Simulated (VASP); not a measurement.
# ScMo (Pm-3m) in VASP: notebook

ScMo is run at these levels: PBEsol; tasks: single point, relaxation of cell and atoms.

All numbers are computed with VASP 6.6.1; they aren't measurements. Logs are shortened: lines on timing, memory, paths and dates and some standing lists are left out, and cuts for length are marked.

**1. The cell of the first run**

Symmetry: Pm-3m, No. 221, cubic system. Conventional cell: a = 3.270 Å, b = 3.270 Å, c = 3.270 Å, α = 90.00°, β = 90.00°, γ = 90.00°. Within 3.7 Å of Sc (site symmetry m-3m) lie 8 Mo at 2.83 Å and 6 Sc at 3.27 Å. Within 3.7 Å of Mo (site symmetry m-3m) lie 8 Sc at 2.83 Å and 6 Mo at 3.27 Å.

**2. Single point, PBEsol**

File INCAR:

```
SYSTEM = ScMo
PREC = Accurate ; ENCUT = 520
EDIFF = 1E-7 ; ISMEAR = -1
SIGMA = 0.1 ; LREAL = .False.
LASPH = .True. ; NELM = 80
ALGO = Normal ; ISIF = 2
LWAVE = .False. ; LCHARG = .False.
GGA = PS ; NBANDS = 20
```

File KPOINTS:

```
regular mesh
0
Gamma
  7 7 7
  0 0 0
```

File POSCAR:

```
ScMo
1.0
    3.2702959202      0.0000000000      0.0000000000
    0.0000000000      3.2702959202      0.0000000000
    0.0000000000      0.0000000000      3.2702959202
Sc Mo
1 1
Direct
    0.0000000000      0.0000000000      0.0000000000
    0.5000000000      0.5000000000      0.5000000000
```

Potentials or basis: VASP PAW PBE potentials, release 64 (Sc_sv, Mo_sv).

Run with:

```console
cat potpaw_PBE.64/Sc_sv/POTCAR potpaw_PBE.64/Mo_sv/POTCAR > POTCAR
mpirun -np 1 vasp_std > vasp.out
```

OUTCAR:

```text
SYSTEM = ScMo
   PREC = Accurate
   ENCUT = 520
   EDIFF = 1E-7
   ISMEAR = -1
   LREAL = .False.
   LASPH = .True.
   NELM = 80
   ISIF = 2
   GGA = PS

 ion  position               nearest neighbor table
   1  0.000  0.000  0.000-   2 2.83   2 2.83   2 2.83   2 2.83   2 2.83   2 2.83   2 2.83   2 2.83

   2  0.500  0.500  0.500-   1 2.83   1 2.83   1 2.83   1 2.83   1 2.83   1 2.83   1 2.83   1 2.83

  LATTYP: Found a simple cubic cell.
 ALAT       =     3.2702959202

  Lattice vectors:

 A1 = (   3.2702959202,   0.0000000000,   0.0000000000)
 A2 = (   0.0000000000,   3.2702959202,   0.0000000000)
 A3 = (   0.0000000000,   0.0000000000,   3.2702959202)

Analysis of symmetry for initial positions (statically):
=====================================================================
 Subroutine PRICEL returns:
 Original cell was already a primitive cell.

 Routine SETGRP: Setting up the symmetry group for a
 simple cubic supercell.

 Subroutine GETGRP returns: Found 48 space group operations
 (whereof 48 operations were pure point group operations)
 out of a pool of 48 trial point group operations.

The static configuration has the point symmetry O_h .

Analysis of symmetry for dynamics (positions and initial velocities):
=====================================================================
 Subroutine PRICEL returns:
 Original cell was already a primitive cell.

 Routine SETGRP: Setting up the symmetry group for a
 simple cubic supercell.

 Subroutine GETGRP returns: Found 48 space group operations
 (whereof 48 operations were pure point group operations)
 out of a pool of 48 trial point group operations.

The dynamic configuration has the point symmetry O_h .

 Subroutine INISYM returns: Found 48 space group operations
 (whereof 48 operations are pure point group operations),
 and found     1 'primitive' translations

----------------------------------------------------------------------------------------

                                     Primitive cell

  volume of cell :      34.9753

  direct lattice vectors                    reciprocal lattice vectors
     3.270295920  0.000000000  0.000000000     0.305782726  0.000000000  0.000000000
     0.000000000  3.270295920  0.000000000     0.000000000  0.305782726  0.000000000
     0.000000000  0.000000000  3.270295920     0.000000000  0.000000000  0.305782726

  length of vectors
     3.270295920  3.270295920  3.270295920     0.305782726  0.305782726  0.305782726

  position of ions in fractional coordinates (direct lattice)
     0.000000000  0.000000000  0.000000000
     0.500000000  0.500000000  0.500000000

  ion indices of the primitive-cell ions
   primitive index   ion index
                 1           1
                 2           2

----------------------------------------------------------------------------------------

 KPOINTS: regular mesh

Automatic generation of k-mesh.
 Grid dimensions read from file:
 generate k-points for:    7    7    7

 Generating k-lattice:

  Cartesian coordinates                     Fractional coordinates (reciprocal lattice)
     0.043683247  0.000000000  0.000000000     0.142857143  0.000000000  0.000000000
     0.000000000  0.043683247  0.000000000     0.000000000  0.142857143  0.000000000
     0.000000000  0.000000000  0.043683247     0.000000000  0.000000000  0.142857143

  Length of vectors
     0.043683247  0.043683247  0.043683247

  Shift w.r.t. Gamma in fractional coordinates (k-lattice)
     0.000000000  0.000000000  0.000000000

 Subroutine IBZKPT returns following result:
 ===========================================

 Found     20 irreducible k-points:

 Following reciprocal coordinates:
            Coordinates               Weight
  0.000000  0.000000  0.000000      1.000000
  0.142857  0.000000  0.000000      6.000000
  0.285714  0.000000  0.000000      6.000000
  0.428571  0.000000  0.000000      6.000000
  0.142857  0.142857  0.000000     12.000000
  0.285714  0.142857  0.000000     24.000000
[... 12 lines left out ...]
  0.428571  0.428571  0.285714     24.000000
  0.428571  0.428571  0.428571      8.000000
   k-points           NKPTS =     20   k-points in BZ     NKDIM =     20   number of bands    NBANDS=     20
   number of dos      NEDOS =    301   number of ions     NIONS =      2
   total plane-waves  NPLWV =  13824
   dimension x,y,z NGX =    24 NGY =   24 NGZ =   24
   dimension x,y,z NGXF=    48 NGYF=   48 NGZF=   48
   ions per type =               1   1
   NGX,Y,Z   is equivalent  to a cutoff of  12.20, 12.20, 12.20 a.u.
   NGXF,Y,Z  is equivalent  to a cutoff of  24.40, 24.40, 24.40 a.u.
 SYSTEM =  ScMo
   PREC   = accura    normal or accurate (medium, high low for compatibility)
   ISTART =      0    job   : 0-new  1-cont  2-samecut
   ICHARG =      2    charge: 1-file 2-atom 10-const
   ISPIN  =      1    spin polarized calculation?
   LNONCOLLINEAR =      F non collinear calculations
   LSORBIT =      F    spin-orbit coupling
   LASPH  =      T    aspherical Exc in radial PAW
   ENCUT  =  520.0 eV  38.22 Ry    6.18 a.u.   6.08  6.08  6.08*2*pi/ulx,y,z
   NELM   =     80;   NELMIN=  2; NELMDL= -5     # of ELM steps
   EDIFF  = 0.1E-06   stopping-criterion for ELM
   LREAL  =      F    real-space projection
   EDIFFG = 0.1E-05   stopping-criterion for IOM
   NSW    =      0    number of steps for IOM
   IBRION =     -1    ionic relax: 0-MD 1-quasi-New 2-CG
   NFREE  =      0    steps in history (QN), initial steepest desc. (CG)
   ISIF   =      2    stress and relaxation
   ISYM   =      2    0-nonsym 1-usesym 2-fastsym
   POTIM  = 0.5000    time-step for ionic-motion
   TEBEG  =    0.0;   TEEND  =   0.0 temperature during run
   PSTRESS=    0.0 pullay stress
   NELECT =      25.0000    total number of electrons
   NUPDOWN=      -1.0000    fix difference up-down
   EMIN   =  10.00;   EMAX   =-10.00  energy-range for DOS
   EFERMI =   0.00;   METHOD = LEGACY
   ISMEAR =    -1;   SIGMA  =   0.10  broadening in eV -4-tet -1-fermi 0-gaus
   EFERMI_NEDOS =   21; number of points for ismear=-14 and -15
   IALGO  =     38    algorithm
   IMIX   =      4    mixing-type and parameters
     AMIX     =   0.40;   BMIX     =  1.00
     AMIX_MAG =   1.60;   BMIX_MAG =  1.00
  volume/ion in A,a.u.               =      17.49       118.01
  Fermi-wavevector in a.u.,A,eV,Ry     =   1.463753  2.766092 29.151471  2.142573
  Thomas-Fermi vector in A             =   2.579810
   LORBIT       =      0    0 simple, 1 ext, 2 COOP (PROOUT), +10 PAW based schemes
   GGA     = PS    functional components
   LHFCALC =     F    Hartree Fock is set to
   AEXX    =    0.0000 exact exchange contribution
   IVDW    =     0    specifies the selected vdW correction
   LEPSILON=     F    determine dielectric tensor
   LRPA    =     F    only Hartree local field effects (RPA)
 non-spin polarized calculation
  energy-cutoff  :      520.00
  volume of cell :       34.98
 maximum number of plane-waves:       956
   NGX = 13   NGY = 13   NGZ = 13

 number of electron      24.9999993 magnetization

 Free energy of the ion-electron system (eV)
  ---------------------------------------------------
  ext. energy  EPLUGINS =         0.00000000
  ---------------------------------------------------
  free energy    TOTEN  =       -17.68237031 eV

  energy without entropy =      -17.58210122  energy(sigma->0) =      -17.63223576

 E-fermi :   7.8260     XC(G=0): -12.1784

 val. band max:        7.8151055426   @ k =   0.4286   0.1429   0.0000
 cond. band min:       7.8787394932   @ k =   0.2857   0.1429   0.0000
 fundamental gap:      0.0636339506
 Fermi energy:         7.8259923850

 k-point     1 :       0.0000    0.0000    0.0000
  band No.  band energies     occupation
      1     -52.2052      2.00000
      2     -40.1293      2.00000
      3     -26.2805      2.00000
      4     -26.2805      2.00000
      5     -26.2805      2.00000
      6     -18.8010      2.00000
[... 12 lines left out ...]
     19      13.3246      0.00000
     20      16.8909      0.00000

 k-point     2 :       0.1429    0.0000    0.0000
  band No.  band energies     occupation
      1     -52.2026      2.00000
      2     -40.1264      2.00000
      3     -26.3113      2.00000
      4     -26.2755      2.00000
      5     -26.2755      2.00000
      6     -18.8544      2.00000
[... 12 lines left out ...]
     19      13.0825      0.00000
     20      15.8539      0.00000

 k-point     3 :       0.2857    0.0000    0.0000
  band No.  band energies     occupation
      1     -52.1965      2.00000
      2     -40.1199      2.00000
      3     -26.3798      2.00000
      4     -26.2642      2.00000
      5     -26.2642      2.00000
      6     -18.9725      2.00000
[... 12 lines left out ...]
     19      12.4871      0.00000
     20      14.0973      0.00000

 k-point     4 :       0.4286    0.0000    0.0000
  band No.  band energies     occupation
      1     -52.1917      2.00000
      2     -40.1147      2.00000
      3     -26.4341      2.00000
      4     -26.2551      2.00000
      5     -26.2551      2.00000
      6     -19.0654      2.00000
[... 12 lines left out ...]
     19      11.9091      0.00000
     20      13.3620      0.00000

 k-point     5 :       0.1429    0.1429    0.0000
  band No.  band energies     occupation
      1     -52.1999      2.00000
      2     -40.1232      2.00000
      3     -26.3141      2.00000
      4     -26.3016      2.00000
      5     -26.2708      2.00000
      6     -18.8670      2.00000
[... 12 lines left out ...]
     19      13.3974      0.00000
     20      16.4417      0.00000
[... 261 lines left out ...]
      6     -18.9340      2.00000
[... 12 lines left out ...]
     19      13.3832      0.00000
     20      17.8639      0.00000

 k-point    18 :       0.4286    0.2857    0.2857
  band No.  band energies     occupation
      1     -52.1759      2.00000
      2     -40.0851      2.00000
      3     -26.4307      2.00000
      4     -26.3660      2.00000
      5     -26.3550      2.00000
      6     -19.0058      2.00000
[... 12 lines left out ...]
     19      14.5673      0.00000
     20      15.9599      0.00000

 k-point    19 :       0.4286    0.4286    0.2857
  band No.  band energies     occupation
      1     -52.1716      2.00000
      2     -40.0771      2.00000
      3     -26.4243      2.00000
      4     -26.4242      2.00000
      5     -26.3497      2.00000
      6     -19.0034      2.00000
[... 12 lines left out ...]
     19      15.6186      0.00000
     20      16.3379      0.00000

 k-point    20 :       0.4286    0.4286    0.4286
  band No.  band energies     occupation
      1     -52.1672      2.00000
      2     -40.0694      2.00000
      3     -26.4132      2.00000
      4     -26.4100      2.00000
      5     -26.4100      2.00000
      6     -19.0158      2.00000
[... 12 lines left out ...]
     19      16.8577      0.00000
     20      17.6733      0.00000

------------------------ aborting loop because EDIFF is reached ----------------------------------------

  FORCE on cell =-STRESS in cart. coord.  units (eV):
  Direction    XX          YY          ZZ          XY          YZ          ZX
  --------------------------------------------------------------------------------------
  -------------------------------------------------------------------------------------
  Total        0.0665287      0.0665287      0.0665287     -0.0000000      0.0000000     -0.0000000
  in kB        3.0476058      3.0476058      3.0476058     -0.0000000      0.0000000     -0.0000000
  external PRESSURE =       3.0476058 kB  Pullay stress =       0.0000000 kB

 VOLUME and BASIS-vectors are now :
 -----------------------------------------------------------------------------
  energy-cutoff  :      520.00
  volume of cell :       34.98
      direct lattice vectors                 reciprocal lattice vectors
     3.270295920  0.000000000  0.000000000     0.305782726  0.000000000  0.000000000
     0.000000000  3.270295920  0.000000000     0.000000000  0.305782726  0.000000000
     0.000000000  0.000000000  3.270295920     0.000000000  0.000000000  0.305782726

 POSITION                                       TOTAL-FORCE (eV/Angst)
 -----------------------------------------------------------------------------------
      0.00000      0.00000      0.00000         0.000000      0.000000      0.000000
      1.63515      1.63515      1.63515         0.000000      0.000000      0.000000
 -----------------------------------------------------------------------------------
    total drift:                                0.000000      0.000000     -0.000000

  FREE ENERGIE OF THE ION-ELECTRON SYSTEM (eV)
  ---------------------------------------------------
  free  energy   TOTEN  =       -17.6823703079 eV

  energy  without entropy=      -17.5821012177  energy(sigma->0) =      -17.63223576
```

It took 12 s on 1 thread of Intel Xeon Platinum 8259CL at 2.50GHz (Skylake/Cascade Lake), shared host; peak memory 0.14 GiB.

What came out:

- Free energy: -17.6824 eV
- Pressure: 0.3 GPa

Levels at points of the mesh, in eV from the Fermi level:
```
           k point  band 10  band 11  band 12  band 13  band 14  band 15
(0.00, 0.00, 0.00)    -3.10    -3.10     0.62     0.62     0.62     3.63
```

Caveat: the PAW data sets were made with another functional, which shifts forces and pressure a little.

(Part 1 of 3 ends here.)
